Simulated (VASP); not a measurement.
Output of a VASP run:

File OSZICAR:
```
...
DAV:   7    -0.297717303205E+02    0.36342E+00   -0.12462E+00  1120   0.280E+00    0.163E+00
DAV:   8    -0.297092085332E+02    0.62522E-01   -0.10281E-01  1008   0.140E+00    0.371E-01
DAV:   9    -0.296889692984E+02    0.20239E-01   -0.62944E-02  1008   0.679E-01    0.262E-01
DAV:  10    -0.296820872513E+02    0.68820E-02   -0.11455E-02  1008   0.395E-01    0.996E-02
DAV:  11    -0.296807693399E+02    0.13179E-02   -0.45954E-03  1016   0.199E-01    0.752E-02
DAV:  12    -0.296829618102E+02   -0.21925E-02   -0.13229E-03  1008   0.129E-01    0.459E-02
DAV:  13    -0.296843702802E+02   -0.14085E-02   -0.10906E-03   968   0.892E-02    0.238E-02
DAV:  14    -0.296851999642E+02   -0.82968E-03   -0.19627E-04  1008   0.472E-02    0.189E-02
DAV:  15    -0.296862334454E+02   -0.10335E-02   -0.12464E-04   896   0.383E-02    0.648E-03
DAV:  16    -0.296865842049E+02   -0.35076E-03   -0.40047E-05   848   0.184E-02    0.629E-03
DAV:  17    -0.296868146487E+02   -0.23044E-03   -0.21524E-05   800   0.112E-02    0.390E-03
DAV:  18    -0.296869071537E+02   -0.92505E-04   -0.10749E-05   704   0.715E-03    0.170E-03
DAV:  19    -0.296869954418E+02   -0.88288E-04   -0.88883E-06   728   0.579E-03    0.184E-03
DAV:  20    -0.296870271347E+02   -0.31693E-04   -0.13211E-06   648   0.278E-03    0.908E-04
DAV:  21    -0.296870534332E+02   -0.26298E-04   -0.12309E-06   632   0.218E-03    0.574E-04
DAV:  22    -0.296870597631E+02   -0.63300E-05   -0.49876E-07   640   0.128E-03
   1 F= -.29687060E+02 E0= -.29687060E+02  d E =-.296871E+02
       N       E                     dE             d eps       ncg     rms          rms(c)
DAV:   1    -0.296875772558E+02   -0.52382E-03   -0.58936E-02   992   0.761E-01    0.529E-02
DAV:   2    -0.296877285537E+02   -0.15130E-03   -0.16667E-03   960   0.130E-01    0.198E-02
DAV:   3    -0.296877239187E+02    0.46350E-05   -0.17698E-05   824   0.172E-02    0.144E-02
DAV:   4    -0.296877213107E+02    0.26080E-05   -0.13958E-05   728   0.156E-02
   2 F= -.29687721E+02 E0= -.29687721E+02  d E =-.661548E-03
       N       E                     dE             d eps       ncg     rms          rms(c)
DAV:   1    -0.296880945635E+02   -0.37064E-03   -0.52982E-01   968   0.228E+00    0.156E-01
DAV:   2    -0.296894587301E+02   -0.13642E-02   -0.14929E-02   960   0.389E-01    0.610E-02
DAV:   3    -0.296894188414E+02    0.39889E-04   -0.16735E-04  1032   0.518E-02    0.447E-02
DAV:   4    -0.296893984262E+02    0.20415E-04   -0.11007E-04   992   0.437E-02    0.238E-02
DAV:   5    -0.296894043362E+02   -0.59100E-05   -0.35132E-05   952   0.206E-02
   3 F= -.29689404E+02 E0= -.29689404E+02  d E =-.234457E-02
       N       E                     dE             d eps       ncg     rms          rms(c)
DAV:   1    -0.296861648234E+02    0.32336E-02   -0.21134E+00   864   0.456E+00    0.315E-01
DAV:   2    -0.296916743706E+02   -0.55095E-02   -0.60427E-02   968   0.780E-01    0.122E-01
DAV:   3    -0.296915182578E+02    0.15611E-03   -0.67736E-04  1024   0.104E-01    0.890E-02
DAV:   4    -0.296914249244E+02    0.93333E-04   -0.42577E-04   992   0.864E-02    0.476E-02
DAV:   5    -0.296914438283E+02   -0.18904E-04   -0.14107E-04  1024   0.413E-02    0.181E-02
DAV:   6    -0.296914567951E+02   -0.12967E-04   -0.14416E-05   744   0.215E-02    0.117E-02
DAV:   7    -0.296914809054E+02   -0.24110E-04   -0.25085E-05   752   0.271E-02    0.409E-03
DAV:   8    -0.296914854322E+02   -0.45267E-05   -0.12351E-05   656   0.111E-02
   4 F= -.29691485E+02 E0= -.29691485E+02  d E =-.442567E-02
```

**OUTCAR**
```
------------------------ aborting loop because EDIFF is reached ----------------------------------------
  FORCE on cell =-STRESS in cart. coord.  units (eV):
  Direction    XX          YY          ZZ          XY          YZ          ZX
  --------------------------------------------------------------------------------------
  Total        0.4093316     -2.3465364     -0.3170362     -0.0000000      0.0000000      0.0000000
  in kB        0.7795744     -4.4689921     -0.6037973     -0.0000000      0.0000000      0.0000000
  external PRESSURE =      -1.4310717 kB  Pullay stress =       0.0000000 kB
  volume of cell :      841.26
      direct lattice vectors                 reciprocal lattice vectors
     4.389793025  0.000000000  0.000000000     0.227801173  0.000000000  0.000000000
     0.000000000  6.208104644  0.000000000     0.000000000  0.161079759  0.000000000
     0.000000000  0.000000000 30.869188270     0.000000000  0.000000000  0.032394762
 POSITION                                       TOTAL-FORCE (eV/Angst)
 -----------------------------------------------------------------------------------
      4.38979      3.10405      9.25557        -0.000000      0.000000      0.015953
      4.38979      6.20810     12.31471        -0.000000      0.000000     -0.024906
      4.38979      3.10405     15.43459        -0.000000      0.000000      0.000000
      0.00000      6.20810     18.55448        -0.000000     -0.000000      0.024906
      0.00000      3.10405     21.61362         0.000000      0.000000     -0.015953
      2.19490      0.00000      9.22924        -0.000000     -0.000000      0.013840
      2.19490      3.10405     12.30726        -0.000000      0.000000     -0.005222
      2.19490      6.20810     15.43459        -0.000000      0.000000      0.000000
      2.19490      3.10405     18.56193        -0.000000      0.000000      0.005222
      2.19490      6.20810     21.63995         0.000000     -0.000000     -0.013840
 -----------------------------------------------------------------------------------
    total drift:                                0.000000     -0.000000     -0.000000
  FREE ENERGIE OF THE ION-ELECTRON SYSTEM (eV)
  ---------------------------------------------------
  free  energy   TOTEN  =       -29.6914854322 eV

  energy  without entropy=      -29.6914854322  energy(sigma->0) =      -29.69148543

 reached required accuracy - stopping structural energy minimisation
```
(Selected blocks of OUTCAR.)

File POSCAR:
```
CsBr(110) slab
1
    4.3897930245     0.0000000000     0.0000000000
    0.0000000000     6.2081046444     0.0000000000
    0.0000000000     0.0000000000    30.8691882702
Cs Br
5 5
Direct
  0.0000000000   0.5000000000   0.2988900000
  0.0000000000   0.0000000000   0.3994450000
  0.0000000000   0.5000000000   0.5000000000
  0.0000000000   0.0000000000   0.6005550000
  0.0000000000   0.5000000000   0.7011100000
  0.5000000000   0.0000000000   0.2988900000
  0.5000000000   0.5000000000   0.3994450000
  0.5000000000   0.0000000000   0.5000000000
  0.5000000000   0.5000000000   0.6005550000
  0.5000000000   0.0000000000   0.7011100000
```

Task: Write an INCAR and KPOINTS that could have produced this output.

Result: One answer among several that fit: the input of the run itself, PBE GGA, plane waves, VASP's PBE PAW potentials (set 64).

**INCAR**
```
ALGO = Normal
DIPOL = 0.5 0.5 0.5
EDIFF = 1E-5
EDIFFG = -0.03
ENCUT = 400
GGA = PE
IBRION = 2
IDIPOL = 3
ISIF = 2
ISMEAR = 0
LASPH = .TRUE.
LCHARG = .FALSE.
LDIPOL = .TRUE.
LMAXMIX = 4
LREAL = .FALSE.
LWAVE = .TRUE.
NELM = 100
NELMIN = 4
NSW = 50
PREC = Normal
SIGMA = 0.05
SYSTEM = CsBr(110) slab
```

**KPOINTS**
```
Automatic mesh
0
Gamma
5 4 1
0 0 0
```

POTCAR, in this order: Cs_sv Br (PBE.64 set). Program: vasp_std.

The cell is a thin slab with vacuum, built from CsBr (CsCl type): (110) face.
